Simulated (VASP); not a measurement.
These are LDA (Ceperley-Alder, Perdew-Zunger), VASP's LDA PAW potentials (set 64) (plane waves; VASP) values and carry that method's errors.

VASP ran on this input.

POSCAR:
```
Te
1.0
  2.1440284980  -3.7135660247   0.0000000000
  2.1440284980   3.7135660247   0.0000000000
  0.0000000000   0.0000000000   5.9407370488
Te
3
Cartesian
  2.7520155298  -2.6605016710   3.9604933461
  3.0720829325   0.0000000000   0.0000000000
  2.7520155298   2.6605016710   1.9802437027
```

**INCAR**
```
SYSTEM = Te
PREC = Accurate
ENCUT = 400
EDIFF = 1E-7
NELM = 100
ALGO = Normal
LREAL = .FALSE.
LASPH = .TRUE.
ISMEAR = 0
SIGMA = 0.01
LMAXMIX = 4
LWAVE = .FALSE.
LCHARG = .FALSE.
LOPTICS = .TRUE.
NBANDS = 39
NEDOS = 1001
CSHIFT = 0.1
```

File KPOINTS:
```
Automatic mesh
0
Gamma
14 14 9
0 0 0
```

POTCAR, in this order: Te (LDA.64 set). Program: vasp_std.

The resulting files:

File OSZICAR:
```
       N       E                     dE             d eps       ncg     rms          rms(c)
DAV:   1     0.591816429580E+02    0.59182E+02   -0.47501E+03 14352   0.301E+02
DAV:   2    -0.803822269713E+01   -0.67220E+02   -0.63383E+02 17729   0.744E+01
DAV:   3    -0.114000808518E+02   -0.33619E+01   -0.33239E+01 18107   0.160E+01
DAV:   4    -0.114471126641E+02   -0.47032E-01   -0.47019E-01 17565   0.210E+00
DAV:   5    -0.114482150769E+02   -0.11024E-02   -0.11024E-02 17943   0.335E-01    0.133E+01
DAV:   6    -0.114221349668E+02    0.26080E-01   -0.58447E-03 17568   0.263E-01    0.829E+00
DAV:   7    -0.114121916247E+02    0.99433E-02   -0.17738E-02 17860   0.374E-01    0.268E-01
DAV:   8    -0.114116800900E+02    0.51153E-03   -0.26864E-03 16791   0.158E-01    0.109E-01
DAV:   9    -0.114116838744E+02   -0.37844E-05   -0.10130E-04 17245   0.290E-02    0.595E-02
DAV:  10    -0.114116816222E+02    0.22522E-05   -0.45848E-06 18098   0.598E-03    0.867E-03
DAV:  11    -0.114116813673E+02    0.25484E-06   -0.39086E-07 18180   0.189E-03    0.181E-03
DAV:  12    -0.114116811830E+02    0.18436E-06   -0.56778E-08 10954   0.675E-04    0.125E-03
DAV:  13    -0.114116810350E+02    0.14799E-06   -0.69938E-09 10973   0.270E-04    0.302E-04
DAV:  14    -0.114116809683E+02    0.66654E-07   -0.10692E-09 10718   0.104E-04
   1 F= -.11411681E+02 E0= -.11411681E+02  d E =-.658316E-15
 imaginary and real dielectric function
```

File OUTCAR:
```
------------------------ aborting loop because EDIFF is reached ----------------------------------------
  FORCE on cell =-STRESS in cart. coord.  units (eV):
  Direction    XX          YY          ZZ          XY          YZ          ZX
  --------------------------------------------------------------------------------------
  Total       -0.0453931     -0.0453931     -0.0478895      0.0000000      0.0000000      0.0000000
  in kB       -0.7687914     -0.7687913     -0.8110715      0.0000000      0.0000000      0.0000000
  external PRESSURE =      -0.7828847 kB  Pullay stress =       0.0000000 kB
  volume of cell :       94.60
      direct lattice vectors                 reciprocal lattice vectors
     2.144028498 -3.713566025  0.000000000     0.233205855 -0.134641473  0.000000000
     2.144028498  3.713566025  0.000000000     0.233205855  0.134641473  0.000000000
     0.000000000  0.000000000  5.940737049     0.000000000  0.000000000  0.168329282
 POSITION                                       TOTAL-FORCE (eV/Angst)
 -----------------------------------------------------------------------------------
      0.60799      1.05306      3.96049         0.027280      0.047250      0.000000
      3.07208      0.00000      0.00000        -0.054560      0.000000     -0.000000
      0.60799     -1.05306      1.98024         0.027280     -0.047250     -0.000000
 -----------------------------------------------------------------------------------
    total drift:                               -0.000198     -0.000407      0.000015
  FREE ENERGIE OF THE ION-ELECTRON SYSTEM (eV)
  ---------------------------------------------------
  free  energy   TOTEN  =       -11.4116809683 eV

  energy  without entropy=      -11.4116809683  energy(sigma->0) =      -11.41168097

 plasma frequency squared (from intraband transitions) (eV^2)
  --------------------------------------------------------------------------------------
       0.000       0.000      -0.000
       0.000       0.000       0.000
       0.000       0.000       0.000

 plasma frequency squared (from interband transitions, int dw w eps(2)(w)) (eV^2)
  --------------------------------------------------------------------------------------
     264.186       0.000       0.000       0.000      -0.000       0.000
       0.000       0.000     264.186       0.000      -0.000      -0.000
      -0.000      -0.000      -0.000       0.000     267.403       0.000
```
(Selected blocks of OUTCAR.)

**OUTCAR**
```
 val. band max:        6.6465988908   @ k =   0.3571   0.2857   0.4444

 cond. band min:       7.0417096249   @ k =  -0.1429   0.4286   0.3333


 Fermi energy:         6.6963873216

 k-point     1 :       0.0000    0.0000    0.0000
  band No.  band energies     occupation
      1      -7.2818      2.00000
      2      -3.8382      2.00000
      3      -3.8382      2.00000
      4       3.7896      2.00000
      5       4.1528      2.00000
      6       4.1528      2.00000
      7       4.9821      2.00000
      8       4.9821      2.00000
      9       5.6447      2.00000
     10       7.7618      0.00000
     11       7.7618      0.00000
     12       8.4658      0.00000
     13      11.5428      0.00000
     14      11.5428      0.00000
     15      12.8642      0.00000
     16      12.8642      0.00000
     17      13.0159      0.00000
     18      13.1755      0.00000
     19      13.2466      0.00000
     20      13.8339      0.00000
     21      13.8339      0.00000
     22      16.7146      0.00000
     23      16.7147      0.00000
     24      21.7143      0.00000
     25      21.7143      0.00000
     26      21.9048      0.00000
     27      22.3353      0.00000
     28      23.2483      0.00000
     29      23.2483      0.00000
     30      23.7392      0.00000
     31      24.0624      0.00000
     32      24.0644      0.00000
     33      24.0644      0.00000
     34      24.7221      0.00000
     35      24.7221      0.00000
     36      26.9926      0.00000
     37      28.0271      0.00000
     38      28.0294      0.00000
     39      28.3268      0.00000

 k-point     2 :       0.0714    0.0000    0.0000
  band No.  band energies     occupation
      1      -7.2399      2.00000
      2      -3.8399      2.00000
      3      -3.8233      2.00000
      4       3.3618      2.00000
      5       3.8221      2.00000
      6       3.9736      2.00000
      7       5.2122      2.00000
      8       5.4015      2.00000
      9       5.8924      2.00000
...
```

The band edges printed are the extremes on the k-mesh only. This mesh misses the H point (1/3, 1/3, 1/2), near which the band edges of trigonal Te lie, so the gap between them is too wide. The dielectric response may not be converged in the k-mesh; for small gaps it tends to come out too large. Unless said otherwise, spin-orbit coupling is left out, though it shifts the bands of the heavy elements here.

The compound is Te in the trig structure. It was relaxed first, which changed the volume by -7 %.
